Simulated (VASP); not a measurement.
# ZrInS (a cell with a defect) in VASP: further runs, part 2 of 2

VASP 6.6.1. Earlier steps stand in the parts before.

## (4) Single point, PBE, collinear spin, zero start

File INCAR:

```
PREC     = Accurate       # precision mode
ENCUT    = 520            # plane-wave cutoff, eV
EDIFF    = 1E-6           # SCF threshold, eV
ISMEAR   = 1              # smearing method
SIGMA    = 0.15           # smearing width, eV
LREAL    = F              # projectors in reciprocal space
LASPH    = T              # aspherical terms in the spheres
NELM     = 150            # most SCF steps
ALGO     = Fast           # electronic algorithm
ISIF     = 2              # what is computed and relaxed
LWAVE    = F              # write WAVECAR
LCHARG   = T              # write CHGCAR
ISPIN    = 2              # spin polarisation
MAGMOM   = 0 0 0 0 0 0    # initial moments
LORBIT   = 11             # projections on sites
LMAXMIX  = 4              # l up to which the mixer works
GGA      = PE             # functional
LELF     = T              # ELF
LVHAR    = T            
NBANDS   = 44             # bands
```

File KPOINTS:

```
regular mesh
0
Gamma
  4 4 2
```

File POSCAR:

```
ZrInS
1.0
    3.8595380000     -0.0037850000     -0.0078030000
   -0.0037850000      3.8025850000     -0.0142290000
   -0.0172560000     -0.0314690000      8.4090490000
Zr S In
2 2 2
Direct
    0.9638349919      0.4848114215      0.2747314454
    0.4935811535      0.9995155314      0.7287350235
    0.0336451976      0.4707510513      0.6288900029
    1.0005486908      0.9758523271      0.9730002387
    0.4634768327      0.0151864676      0.3724482516
    0.5180470976      0.5367975465      0.0065299196
```

Potentials or basis: VASP PAW PBE potentials, release 64 (Zr_sv, S, In_d).

Started as:

```bash
$ cat potpaw_PBE.64/Zr_sv/POTCAR potpaw_PBE.64/S/POTCAR potpaw_PBE.64/In_d/POTCAR > POTCAR
$ mpirun -np 1 vasp_std > vasp.out
```

OUTCAR:

```text
PREC = Accurate
   ENCUT = 520
   EDIFF = 1E-6
   ISMEAR = 1
   LREAL = F
   LASPH = T
   NELM = 150
   ISIF = 2
   ISPIN = 2
   LORBIT = 11
   GGA = PE

 ion  position               nearest neighbor table
   1  0.964  0.485  0.275-   5 2.76   5 2.76   6 2.84   5 2.90   5 2.91   3 2.99   6 3.12   4 3.17
                             4 3.18
   2  0.494  1.000  0.729-   3 2.66   3 2.80   4 2.81   4 2.83   3 2.88   6 2.94   5 3.00   3 3.02
                             6 3.09
   3  0.034  0.471  0.629-   2 2.66   2 2.80   2 2.88   1 2.99   2 3.02   5 3.22
   4  0.001  0.976  0.973-   6 2.52   6 2.62   2 2.81   2 2.83   6 2.85   6 2.93   1 3.17   1 3.18

   5  0.463  0.015  0.372-   1 2.76   1 2.76   1 2.90   1 2.91   2 3.00   3 3.22   6 3.57   6 3.68

   6  0.518  0.537  0.007-   4 2.52   4 2.62   1 2.84   4 2.85   4 2.93   2 2.94   2 3.09   1 3.12
                             5 3.57   5 3.68

  LATTYP: Found a triclinic cell.
 ALAT       =     9.2029756841
 B/A-ratio  =     0.4131939099
 C/A-ratio  =     0.4193804131
 COS(alpha) =     0.0019684779
 COS(beta)  =     0.0045323777
 COS(gamma) =     0.4063572723

  Lattice vectors:

 A1 = (  -0.0210410000,   3.7711160000,   8.3948200000)
 A2 = (  -0.0037850000,   3.8025850000,  -0.0142290000)
 A3 = (  -3.8595380000,   0.0037850000,   0.0078030000)

Analysis of symmetry for initial positions (statically):
=====================================================================
 Subroutine PRICEL returns:
 Original cell was already a primitive cell.

 Routine SETGRP: Setting up the symmetry group for a
 triclinic supercell.

 Subroutine GETGRP returns: Found  1 space group operations
 (whereof  1 operations were pure point group operations)
 out of a pool of  2 trial point group operations.

The static configuration has the point symmetry C_1 .

Analysis of symmetry for dynamics (positions and initial velocities):
=====================================================================
[... 187 lines left out ...]
 spin component 1

 k-point     1 :       0.0000    0.0000    0.0000
  band No.  band energies     occupation
      1     -40.9874      1.00000
      2     -40.1354      1.00000
      3     -19.0347      1.00000
      4     -19.0182      1.00000
      5     -18.9070      1.00000
      6     -18.4084      1.00000
[... 909 lines left out ...]
     42      13.2309      0.00000
     43      15.2185      0.00000
 Fermi energy:         9.0870745296

 spin component 2

 k-point     1 :       0.0000    0.0000    0.0000
  band No.  band energies     occupation
      1     -40.9874      1.00000
      2     -40.1354      1.00000
      3     -19.0347      1.00000
      4     -19.0183      1.00000
      5     -18.9071      1.00000
      6     -18.4084      1.00000
[... 909 lines left out ...]
     42      13.2085      0.00000
     43      15.1256      0.00000
 [bands above 43 left out]

------------------------ aborting loop because EDIFF is reached ----------------------------------------

  FORCE on cell =-STRESS in cart. coord.  units (eV):
  Direction    XX          YY          ZZ          XY          YZ          ZX
  --------------------------------------------------------------------------------------
  -------------------------------------------------------------------------------------
  Total        4.6564150      2.9879849      1.5790303      0.1223261     -1.7155049      1.3404538
  in kB       60.4518285     38.7914633     20.4997338      1.5880960    -22.2715132     17.4024188
  external PRESSURE =      39.9143419 kB  Pullay stress =       0.0000000 kB

 VOLUME and BASIS-vectors are now :
 -----------------------------------------------------------------------------
  energy-cutoff  :      520.00
  volume of cell :      123.41
      direct lattice vectors                 reciprocal lattice vectors
     3.859538000 -0.003785000 -0.007803000     0.259099701  0.000259895  0.000532665
    -0.003785000  3.802585000 -0.014229000     0.000259895  0.262982943  0.000984689
    -0.017256000 -0.031469000  8.409049000     0.000240866  0.000445236  0.118921672

 POSITION                                       TOTAL-FORCE (eV/Angst)
 -----------------------------------------------------------------------------------
      3.71338      1.83124      2.29581         0.703224      0.815242      0.381898
      1.88864      3.77594      6.10990         0.287785     -0.025903     -0.053190
      0.11722      1.77015      5.28141        -0.447197      0.236755     -0.195057
     -0.01837      3.68014      8.16812         0.305450      1.121088      0.001681
      1.78232      0.04427      3.12810         0.098615     -0.956323     -0.039821
      1.99728      2.03905      0.04323        -0.947877     -1.190860     -0.095511
 -----------------------------------------------------------------------------------
    total drift:                               -0.002392      0.000628      0.005587

  FREE ENERGIE OF THE ION-ELECTRON SYSTEM (eV)
  ---------------------------------------------------
  free  energy   TOTEN  =       -32.7473354583 eV

  energy  without entropy=      -32.7425822084  energy(sigma->0) =      -32.74575104

 total charge

# of ion       s       p       d       tot
------------------------------------------
    1        2.161   5.960   1.703   9.824
    2        2.135   5.956   1.576   9.667
    3        1.330   2.335   0.000   3.665
    4        1.360   2.323   0.000   3.683
    5        0.990   0.837   9.837  11.664
    6        0.957   0.746   9.892  11.595
--------------------------------------------------
tot          8.934  18.157  23.008  50.099

 magnetization (x)

# of ion       s       p       d       tot
------------------------------------------
    1       -0.000   0.000  -0.000  -0.000
    2       -0.000   0.000  -0.000  -0.000
    3        0.000   0.000   0.000   0.000
    4       -0.000   0.000   0.000   0.000
    5        0.000   0.000  -0.000   0.000
    6        0.000   0.000  -0.000   0.000
--------------------------------------------------
tot         -0.000   0.000  -0.000  -0.000
```

Run time: 8 min. Hardware: 1 thread of Intel Xeon Platinum 8488C (Sapphire Rapids), shared host; peak memory 0.35 GiB.

Results:

- Free energy: -32.7473 eV
- Pressure: 4.0 GPa
- Largest force: 1.525 eV/Å
- Band gap on the k mesh: none (metal or under the smearing width)
- Net moment: 0.00 μB per cell
- Valence electrons inside the program's atomic spheres: Zr 9.82, 9.67; S 3.67, 3.68; In 11.66, 11.60

Forces on the atoms (eV/Å):
```
Zr   0.703  0.815  0.382
Zr   0.288 -0.026 -0.053
S   -0.447  0.237 -0.195
S    0.305  1.121  0.002
In   0.099 -0.956 -0.040
In  -0.948 -1.191 -0.096
```

Stress tensor (GPa, compression positive):
```
 6.05  0.16  1.74
 0.16  3.88 -2.23
 1.74 -2.23  2.05
```

Caveat: the k mesh is coarse (spacing up to 0.41 Å⁻¹), so the values aren't converged.
